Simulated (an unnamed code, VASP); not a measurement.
# ZrS2: VASP beside the unnamed code

One calculation is typed for both programs; each brings its own data sets. How far apart do they land? Of the first pair: The structure shown is the start of the unnamed-code relaxation below; VASP solves that cell, so the two are compared at the walk's first step.

Main program and level: unnamed code; plane waves, with VASP 6.6.1 beside it; PBE with D3(BJ).

## Step 1: Starting point

Symmetry: P-3m1, No. 164, trigonal system. The conventional cell has a = 3.780 Å, b = 3.780 Å, c = 5.830 Å, α = 90.00°, β = 90.00°, γ = 120.00°. Nearest to S lie 3 Zr at 2.62 Å. Nearest to Zr lie 6 S at 2.62 Å. Farther neighbours and most contacts between anions are not listed.

## Step 2: unnamed code: relaxation, PBE with D3(BJ)

The unnamed code runs on its default PAW (the set named soft_2) files.

The two programs are compared at the cell with which this relaxation starts, whose forces are those of its first step.

input.yaml reads:

```yaml
crystal:
  lattice:
    - [3.78, 0.0, 0.0]
    - [-1.89, 3.2735760263, 0.0]
    - [0.0, 0.0, 5.83]
  atoms:
    - { symbol: S, position: [0.3333333333, 0.6666666667, 0.0] }
    - { symbol: Zr, position: [0.0, 0.0, 0.2487135506] }
    - { symbol: S, position: [0.6666666667, 0.3333333333, 0.4974271012] }
kpoints:
  mp_grid: { grid: [8, 8, 4] }
scf:
  occupations: { method: fixed }
  max_iter: 120
hamiltonian:
  xc: pbe
  dispersion: d3bj
output: {}
relax:
  f_tol: 0.01
  max_steps: 40
  cell: { fix: [a, b, angles] }
```

Run with:

```
dft run input.yaml --threads 4 --pin off --max-ram 10240MiB --backend cpu --events-out ev --progress --plain --runs-dir out
```

Numbers of over 12 decimals in the logs are rounded to 6 here.

The program printed:

```text
Engine: dft, x86_64-unknown-linux-gnu
Pseudopotentials: kind: paw
Pseudopotential: S, paw, valence charge 6, recommended cutoff 420 eV (normal), S.paw
Pseudopotential: Zr, paw, valence charge 12, recommended cutoff 420 eV (normal), Zr.paw
Functional definition: PBE
  parameter kappa = 0.804
  parameter beta = 0.066725
  exchange = pbe_x(kappa = kappa, mu = beta*pi^2/3)
  correlation = pbe_c(beta = beta)
Crystal: 3 atoms, lattice volume = 72.141 Å³
Basis set: ecut = 420 eV, 1423 PW (Γ), exchange–correlation on 54×54×80 points (8 copies of the dense FFT grid, shifted against one another)
Bands: 16, of which v1, the nominal top of the filled ones, is band 12 counted from 1 (11 counted from 0)
Symmetry: 12 space group operations
Space group: P-3m1 (ITA 164), of the structure as read, at distance tolerance 4.2e-5 Å
k-points: 35 of 256
Non-local potential: S, projectors of the file, l = 0: 2, l = 1: 2, l = 2: 2
Non-local potential: Zr, projectors of the file, l = 0: 3, l = 1: 2, l = 2: 2, l = 3: 2
PAW form: soft (Blöchl's): semilocal exchange-correlation on the pseudo side does not see the compensation charge
PAW one-centre angular grid: S, 110 points (default); XC on 64 Gauss nodes
PAW one-centre angular grid: Zr, 590 points (default); XC on 64 Gauss nodes
Initial density: superposition of atomic densities (neutral atoms: chi_scale 0, normalization atom), corrected by the library's trained network
Initial wavefunctions: pseudopotential atomic-orbital guess
Functional: x = pbe(κ = 0.804, μ = 0.219515), c = pbe(β = 0.066725)
SCF iter   1: F=—  HF=-5993.534273 eV  |F-HF|=—  |Δ(HF+E_count)|=         —  Δρ=1.45e-3  dr2=2.32e-3  ethr=1.77e-3  ⟨swp⟩=4.5  Hψ=2719  notcnv=0  defer=33
preconditioner: auto → Resta (q_TF=auto, 2.271 Å⁻¹)  ε∞=6.5  [insulator: Δε(μ)=0.857 eV  Ē_g=7.442 eV  n_scr=22 (ndim 8)  ℏωp=17.5 eV  f_vac=0.016  ε∞_Penn≈6.5]
SCF iter   2: F=—  HF=-5993.533629 eV  |F-HF|=—  |Δ(HF+E_count)|=   6.45e-4  Δρ=7.42e-4  dr2=4.01e-4  ethr=9.65e-6  ⟨swp⟩=2.1  Hψ=1159  notcnv=0  defer=69
SCF iter   3: F=—  HF=-5993.533752 eV  |F-HF|=—  |Δ(HF+E_count)|=   1.23e-4  Δρ=2.11e-4  dr2=3.57e-5  ethr=1.67e-6  ⟨swp⟩=2.0  Hψ=797  notcnv=0  defer=64
SCF iter   4: F=—  HF=-5993.533802 eV  |F-HF|=—  |Δ(HF+E_count)|=   5.00e-5  Δρ=6.40e-5  dr2=4.00e-6  ethr=1.49e-7  ⟨swp⟩=2.1  Hψ=771  notcnv=0
SCF iter   5: F=—  HF=-5993.533805 eV  |F-HF|=—  |Δ(HF+E_count)|=   3.08e-6  Δρ=1.49e-5  dr2=3.25e-7  ethr=1.67e-8  ⟨swp⟩=2.0  Hψ=786  notcnv=0
SCF iter   6: F=-5993.533805 eV  HF=-5993.533805 eV  |F-HF|=5.61e-9  |Δ(HF+E_count)|=   2.74e-7  Δρ=5.17e-6  dr2=3.82e-8  ethr=4.17e-10  ⟨swp⟩=4.9  Hψ=2003  notcnv=0
SCF 1 converged in 6 iterations: F = -5993.533805 eV  dr2 = 3.82e-8
  greatest PAW one-centre occupation: 0.995 electrons in one spin orbital (limit 2), on the Zr atom at site 1 (counted from 0), in its partial waves of l = 0
relax step   1: F+E_penalty+E_count = -5993.53380500 eV  Δ(F+E_penalty+E_count) = +0.000e0 eV  max|allowed force component| = 5.387e-1 eV/Å  Δτ_max = 0.0000 Å  P = -6.442 GPa  Ω = 72.141 Å³  fix = [a, b, alpha, beta, gamma]  reactions: a -7.587, b -7.587 GPa  (6 SCF iters, dr2 threshold 1.00e-7 eV, accepted)
[...]
relax step   3: F+E_penalty+E_count = -5993.56795947 eV  Δ(F+E_penalty+E_count) = -3.415e-2 eV  max|allowed force component| = 6.077e-2 eV/Å  Δτ_max = 0.0298 Å  P = -4.230 GPa  Ω = 71.146 Å³  energy of the carried Pulay correction = +8.564e-5 eV  fix = [a, b, alpha, beta, gamma]  reactions: a -5.808, b -5.808 GPa  (8 SCF iters, accepted)
[...]
relax step   4: F+E_penalty+E_count = -5993.57234379 eV  Δ(F+E_penalty+E_count) = -4.384e-3 eV  max|allowed force component| = 9.342e-3 eV/Å  Δτ_max = 0.0177 Å  P = -3.675 GPa  Ω = 69.730 Å³  energy of the carried Pulay correction = +2.096e-4 eV  fix = [a, b, alpha, beta, gamma]  reactions: a -5.482, b -5.482 GPa  (6 SCF iters, dr2 threshold 3.00e-7 eV, accepted)
[...]
relax step   5: F+E_penalty+E_count = -5993.57244529 eV  Δ(F+E_penalty+E_count) = -1.015e-4 eV  max|allowed force component| = 1.317e-3 eV/Å  Δτ_max = 0.0051 Å  P = -3.656 GPa  Ω = 69.482 Å³  energy of the carried Pulay correction = +2.315e-4 eV  fix = [a, b, alpha, beta, gamma]  reactions: a -5.499, b -5.499 GPa  (6 SCF iters, dr2 threshold 9.66e-9 eV, accepted)
[...]
relax step   6: F+E_penalty+E_count = -5993.57224775 eV  Δ(F+E_penalty+E_count) = +1.975e-4 eV  max|allowed force component| = 1.404e-3 eV/Å  Δτ_max = 0.0000 Å  P = -3.657 GPa  Ω = 69.482 Å³  fix = [a, b, alpha, beta, gamma]  reactions: a -5.498, b -5.498 GPa  stress off target by 2.49e-2 GPa on what of the cell is left free  SCF on the basis re-selected at this cell (its energy is not comparable with the rows above)  (5 SCF iters)
basis re-selected at this cell: Δ(F+E_penalty+E_count) = +1.975e-4 eV, ΔP = -0.001 GPa vs the last step (what re-selecting the basis moved, of the pressure what is left beyond the Pulay correction that the steps carried, after the strain that the cell walked since its last selection, with what the two solves' SCF thresholds leave and, on support functions, any second-order correction that the steps lacked; it is no m [...]
SCF converged after 5 iterations
Free energy (F): -5993.572248 eV
Harris-Foulkes:  -5993.572248 eV  (|F-HF|=1.82e-11)
Internal energy: -5993.572248 eV  (E = F + TS)
E sigma→0 (E₀):  -5993.572248 eV
Fermi energy:    7.184778 eV
--- Per-component energies (eV) ---
  E_band       = -169.976166
  E_kinetic    = 544.825990
  E_local      = -1254.452489  (includes V_loc(G=0)·N_el)
  E_nonlocal   = 134.480497
  E_hartree    = 430.189601
  E_xc         = -356.240623
  E_vxc        = -366.125331  (∫ρ·V_xc dr)
  E_paw        = -4153.724909  (= ΣΔE_a)
  E_vpaw       = -89.084066  (= ΣTr[D̂ρ^β])
  E_aug_tail   = 0.000028  (compensation charges beyond the density's cutoff)
  E_ewald      = -1337.627281
  E_disp       = -1.023061  (pairwise vdW)
  E_smearing   = -0.000000  (= −TS)
  E_closure    = -0.000000  (closes the sum)
  Σ components = -5993.572248   (vs F -5993.572248, Δ=0.00e0)
--- Forces (eV/Å), atoms counted from 1 ---
  atom   1  S      0.00000000    -0.00000000    -0.00140420
  atom   2  Zr     0.00000000     0.00000000     0.00000000
  atom   3  S      0.00000000     0.00000000     0.00140420
  max |Σ_I F_I| component: 1.85e-17 eV/Å
--- Stress (GPa, compression-positive) ---
       -5.498129       0.000000       0.000000
        0.000000      -5.498129      -0.000000
        0.000000       0.000000       0.024875
  P = ⅓ Tr σ = -3.6571 GPa (-36.571 kbar)
--- Relaxed structure (5 steps of the walk, 4 accepted, 1 SCFs on fresh bases) ---
  F+E_penalty+E_count = -5993.57224775 eV   max|allowed force component| = 1.404e-3 eV/Å   (the final SCF, on the basis selected at the relaxed cell)
  cell:  # Å, volume = 69.4817 Å³
    - [3.780000, 0, 0]
    - [-1.890000, 3.273576, 0]
    - [0, 0, 5.615081]
  atoms:
    - { symbol: S, position: [0.333333, 0.666667, 0.00120966] }
    - { symbol: Zr, position: [0, 0, 0.248714] }
    - { symbol: S, position: [0.666667, 0.333333, 0.496217] }
```

It took 3.3 s on 4 threads of Intel Xeon Platinum 8375C at 2.90GHz (Ice Lake), shared host; peak memory 0.46 GiB.

## Step 3: VASP: single point, PBE with D3(BJ), start cell, pair 1

The same cell, functional and mesh now go to VASP, with its own data sets.

Lines of VASP's logs that name or quote its potential files are left out.

INCAR reads:

```
SYSTEM = ZrS2
PREC = Accurate
ENCUT = 400
EDIFF = 1E-06
NELM = 120
ISMEAR = 0
SIGMA = 0.01
LREAL = .FALSE.
ALGO = Normal
GGA = PE
IVDW = 12
NBANDS = 18
LASPH = .TRUE.
LORBIT = 11
LWAVE = .FALSE.
LCHARG = .FALSE.
ISIF = 2
GGA_COMPAT = .FALSE.
EFERMI = MIDGAP
```

POSCAR reads:

```
ZrS2
1.0
    3.7800000000      0.0000000000      0.0000000000
   -1.8900000000      3.2735760000      0.0000000000
    0.0000000000      0.0000000000      5.8300000000
S Zr
2 1
Direct
    0.3333333333      0.6666666667      0.0000000000
    0.6666666667      0.3333333333      0.4974271012
    0.0000000000      0.0000000000      0.2487135506
```

KPOINTS reads:

```
Automatic mesh
0
Gamma
8 8 4
0 0 0
```

PAW data sets: S and Zr_sv (PBE family, release 64).

Run with:

```
mpirun -np 1 vasp_std
```

The program printed:

```text
[banner, memory and clock lines left out]
running    1 mpi-ranks, on    1 nodes
 distrk:  each k-point on    1 cores,    1 groups
 distr:  one band on    1 cores,    1 groups

 POSCAR found type information on POSCAR S Zr
 POSCAR found :  2 types and       3 ions
 LDA part: xc-table for (Slater+PW92), standard interpolation
 POSCAR, INCAR and KPOINTS ok, starting setup
 FFT: planning ... GRIDC
 FFT: planning ... GRID_SOFT
 FFT: planning ... GRID
 WAVECAR not read
 entering main loop
       N       E                     dE             d eps       ncg     rms          rms(c)
DAV:   2    -0.135263524242E+02   -0.15156E+03   -0.14899E+03  1662   0.264E+02
DAV:   3    -0.234809825042E+02   -0.99546E+01   -0.99238E+01  2120   0.564E+01
DAV:   4    -0.237309774105E+02   -0.24999E+00   -0.24976E+00  1774   0.857E+00
DAV:   5    -0.237411143437E+02   -0.10137E-01   -0.10136E-01  1954   0.127E+00    0.139E+01
DAV:   6    -0.213817175728E+02    0.23594E+01   -0.76631E+00  1372   0.151E+01    0.694E+00
DAV:   7    -0.213381507391E+02    0.43567E-01   -0.55014E-01  1890   0.419E+00    0.374E+00
DAV:   8    -0.213393577804E+02   -0.12070E-02   -0.99854E-02  1590   0.196E+00    0.495E-01
DAV:   9    -0.213399345105E+02   -0.57673E-03   -0.14174E-02  1576   0.699E-01    0.548E-01
DAV:  10    -0.213401885388E+02   -0.25403E-03   -0.13141E-03  1638   0.244E-01    0.203E-01
DAV:  11    -0.213402635003E+02   -0.74961E-04   -0.18932E-04  1572   0.969E-02    0.694E-02
DAV:  12    -0.213402884179E+02   -0.24918E-04   -0.46352E-05  1468   0.461E-02    0.219E-02
DAV:  13    -0.213402900504E+02   -0.16325E-05   -0.30150E-06  1580   0.951E-03    0.899E-03
DAV:  14    -0.213402906614E+02   -0.61101E-06   -0.20200E-06  1460   0.940E-03
   1 F= -.22321684E+02 E0= -.22321684E+02  d E =0.000000E+00
```

Hardware: 1 MPI rank of Intel Xeon Platinum 8488C (Sapphire Rapids), shared host.

From OUTCAR (step 3):

```text
ion  position               nearest neighbor table
   1  0.333  0.667  0.000-   3 2.62   3 2.62   3 2.62
   2  0.667  0.333  0.497-   3 2.62   3 2.62   3 2.62
   3  0.000  0.000  0.249-   1 2.62   2 2.62   2 2.62   1 2.62   2 2.62   1 2.62

  LATTYP: Found a hexagonal cell.
 ALAT       =     3.7800000000
 C/A-ratio  =     1.5423280423

 Subroutine GETGRP returns: Found 12 space group operations
 (whereof  6 operations were pure point group operations)

The static configuration has the point symmetry C_3v.
 The point group associated with its full space group is D_3d.

 Found     35 irreducible k-points:

   k-points           NKPTS =     35   k-points in BZ     NKDIM =     35   number of bands    NBANDS=     18

   dimension x,y,z NGX =    28 NGY =   28 NGZ =   40
   dimension x,y,z NGXF=    56 NGYF=   56 NGZF=   80

   ENCUT  =  400.0 eV  29.40 Ry    5.42 a.u.   6.16  6.16  9.51*2*pi/ulx,y,z

   NELECT =      24.0000    total number of electrons

 k-points in reciprocal lattice and weights: Automatic mesh
   0.00000000  0.00000000  0.00000000       0.004
   0.12500000  0.00000000  0.00000000       0.023
   0.25000000  0.00000000  0.00000000       0.023
   0.37500000  0.00000000  0.00000000       0.023
   0.50000000  0.00000000  0.00000000       0.012
   0.12500000  0.12500000  0.00000000       0.023
   0.25000000  0.12500000  0.00000000       0.047
   0.37500000  0.12500000  0.00000000       0.047
   0.25000000  0.25000000  0.00000000       0.023
[...]
0.25000000  0.25000000  0.50000000       0.023
   0.37500000  0.25000000  0.50000000       0.023

 average (electrostatic) potential at core
       1 -86.3004       2 -86.3004       3 -80.1672

 E-fermi :   4.7232

 k-point     1 :       0.0000    0.0000    0.0000
  band No.  band energies     occupation
    ...
      8       1.3970      2.00000
      9       1.3970      2.00000
     10       3.9425      2.00000
     11       3.9425      2.00000
     12       4.2911      2.00000
     13       5.6126      0.00000
     14       5.6126      0.00000
     15       6.4377      0.00000
     16       8.7371      0.00000
     17       8.7371      0.00000
    ...

 k-point     2 :       0.1250    0.0000    0.0000
  band No.  band energies     occupation
    ...
      8       1.3099      2.00000
      9       1.4849      2.00000
     10       3.0875      2.00000
     11       3.5853      2.00000
     12       4.2188      2.00000
     13       5.6990      0.00000
     14       6.0214      0.00000
     15       6.5840      0.00000
     16       8.4700      0.00000
     17       8.7118      0.00000
    ...

 k-point     3 :       0.2500    0.0000    0.0000
  band No.  band energies     occupation
    ...
      8       1.2308      2.00000
      9       1.6698      2.00000
     10       1.7571      2.00000
     11       3.0873      2.00000
     12       3.7241      2.00000
     13       5.5409      0.00000
     14       6.5950      0.00000
     15       6.9413      0.00000
     16       8.7344      0.00000
     17       8.8666      0.00000
    ...

 Edisp (eV)   -0.98139

  Total      -3.44638    -3.44638    -1.87932     0.00000     0.00000    -0.00000
  in kB     -76.54055   -76.54055   -41.73762     0.00000     0.00000    -0.00000
  external pressure =      -64.94 kB  Pullay stress =        0.00 kB

  energy-cutoff  :      400.00
  volume of cell :       72.14
      direct lattice vectors                 reciprocal lattice vectors
     3.780000000  0.000000000  0.000000000     0.264550265  0.152738168  0.000000000
    -1.890000000  3.273576000  0.000000000     0.000000000  0.305476335  0.000000000
     0.000000000  0.000000000  5.830000000     0.000000000  0.000000000  0.171526587

 POSITION                                       TOTAL-FORCE (eV/Angst)
 -----------------------------------------------------------------------------------
     -0.00000      2.18238      0.00000         0.000000      0.000000      0.530227
      1.89000      1.09119      2.90000        -0.000000      0.000000     -0.530227
      0.00000      0.00000      1.45000        -0.000000      0.000000      0.000000
 -----------------------------------------------------------------------------------
    total drift:                                0.000000     -0.000000     -0.000002

  FREE ENERGIE OF THE ION-ELECTRON SYSTEM (eV)
  ---------------------------------------------------
  free  energy   TOTEN  =       -22.3216839801 eV

  energy  without entropy=      -22.3216839801  energy(sigma->0) =      -22.32168398

 total charge
# of ion       s       p       d       tot
------------------------------------------
    1        1.344   2.388   0.000   3.732
    2        1.344   2.388   0.000   3.732
    3        2.163   6.008   1.367   9.538
--------------------------------------------------
tot          4.851  10.785   1.367  17.002

[... 3 further parts left out ...]
```

The run ends at a pressure of -6.49 GPa, with forces up to 0.53 eV/Å.

## Step 4: Comparison

Known differences besides the potentials themselves: fixed occupations in the unnamed code, narrow Gaussian smearing in VASP; the cutoff is 420 eV in the unnamed code and 400 eV in VASP. Total energies have different zeros and are not compared.

Forces (eV/Å; atoms numbered as in POSCAR):

```csv
atom,"unnamed code x, y, z","VASP x, y, z"
S1,"0.000, 0.000, 0.539","0.000, 0.000, 0.530"
S2,"0.000, 0.000, -0.539","0.000, 0.000, -0.530"
Zr3,"0.000, 0.000, 0.000","0.000, 0.000, 0.000"
```

The forces differ by 4.0 meV/Å r.m.s., which is 1.6 % of the r.m.s. force of 0.250 eV/Å (both taken over all components).

## Step 5: unnamed code: relaxation, PBE with D3(BJ)

This run makes the geometry at which the two programs are then compared. The cell compared in this pair holds 69.48 Å³, against 72.14 Å³ for the pair before.

The structure compared here is the end of the unnamed-code relaxation.

This is the run of step 2 again, met here at its other cell.

## Step 6: VASP: single point, PBE with D3(BJ), cell relaxed in part, pair 2

The same cell, functional and mesh now go to VASP, with its own data sets.

Edit INCAR of step 3 so:

```diff
@@ -2,3 +2,3 @@
 PREC = Accurate
-ENCUT = 400
+ENCUT = 500
 EDIFF = 1E-06
```

POSCAR reads:

```
ZrS2
1.0
    3.7800000000      0.0000000000      0.0000000000
   -1.8900000000      3.2735760263      0.0000000000
    0.0000000000      0.0000000000      5.6150806005
S Zr
2 1
Direct
    0.3333333333      0.6666666667      0.0012096586
    0.6666666667      0.3333333333      0.4962174426
    0.0000000000      0.0000000000      0.2487135506
```

KPOINTS is that of step 3.

Run with:

```
mpirun -np 1 vasp_std
```

The program printed:

```text
[... set-up lines as in an earlier step ...]
 entering main loop
       N       E                     dE             d eps       ncg     rms          rms(c)
DAV:   1     0.164414831857E+03    0.16441E+03   -0.11816E+04  1260   0.118E+03
DAV:   2    -0.120792824224E+02   -0.17649E+03   -0.17303E+03  1618   0.295E+02
DAV:   3    -0.233766668413E+02   -0.11297E+02   -0.11258E+02  2180   0.635E+01
DAV:   4    -0.236532596158E+02   -0.27659E+00   -0.27639E+00  1742   0.945E+00
[...]
DAV:  12    -0.213367919591E+02   -0.22678E-04   -0.45331E-05  1440   0.437E-02    0.220E-02
DAV:  13    -0.213367933011E+02   -0.13420E-05   -0.23918E-06  1590   0.824E-03    0.934E-03
DAV:  14    -0.213367937329E+02   -0.43176E-06   -0.19679E-06  1446   0.912E-03
   1 F= -.22359591E+02 E0= -.22359591E+02  d E =0.000000E+00
```

Parts of OUTCAR (step 6):

```text
 Edisp (eV)   -1.02280

  Total      -2.40340    -2.40340     0.01356     0.00000     0.00000     0.00000
  in kB     -55.41989   -55.41989     0.31260     0.00000     0.00000     0.00000
  external pressure =      -36.84 kB  Pullay stress =        0.00 kB

 POSITION                                       TOTAL-FORCE (eV/Angst)
 -----------------------------------------------------------------------------------
     -0.00000      2.18238      0.00679        -0.000000      0.000000     -0.008656
      1.89000      1.09119      2.78630         0.000000      0.000000      0.008656
      0.00000      0.00000      1.39655        -0.000000      0.000000     -0.000000
 -----------------------------------------------------------------------------------
    total drift:                               -0.000000     -0.000000     -0.000002

  FREE ENERGIE OF THE ION-ELECTRON SYSTEM (eV)
  ---------------------------------------------------
  free  energy   TOTEN  =       -22.3595908711 eV

  energy  without entropy=      -22.3595908711  energy(sigma->0) =      -22.35959087

[... 1 part as in an earlier step ...]

[... 2 further parts left out ...]
[key lines of the parts left out:]
E-fermi :   5.2411
```

The run ends at a pressure of -3.68 GPa, with forces up to 0.0087 eV/Å.

## Step 7: Side by side

What differs besides the data sets and the points named for the pairs above, as far as they apply: the cutoff is 420 eV in the unnamed code and 500 eV in VASP; the unnamed code's pressure holds a Pulay correction, VASP's none. Total energies have different zeros and are not compared.

The two programs side by side:

```csv
quantity,unnamed code,VASP,difference
pressure (GPa),-3.66,-3.68,+0.03
gap on the k mesh (eV),0.868,0.871,-0.003
```

The largest component of a force difference here is 7 meV/Å. A gap on the mesh is an upper bound, since the band edges may lie between its points.

## Step 8: Summary of results

| Item | Value |
| --- | --- |
| r.m.s. force difference (single point, PBE with D3(BJ), start cell, pair 1) | 1.6 % of the r.m.s. force |
| difference in gap on the k mesh (single point, PBE with D3(BJ), cell relaxed in part, pair 2) | -0.0027 eV |

**Reading.** The r.m.s. force difference is 1.6 % of the r.m.s. force (single point, PBE with D3(BJ), start cell, pair 1), within the 3 % picked in this series as the mark of a large difference. Such differences can come from data sets, numerical settings and the points named under the comparisons, not from the functional's error against experiment.

[Lines on the potential files, build, host, timing and source positions are cut from VASP's logs without a mark.]

[Logs are printed without paths, hosts, clocks, repeated set-up lines and the standing remarks that a program may print on its own settings, such as how far it seeks lower states.]

[Hosts, paths, dates, database ids (printed as entryN), source tags and the programs' standing remarks are cut or masked in the printed files.]

[VASP runs that did not converge can be left out without a line of their own.]
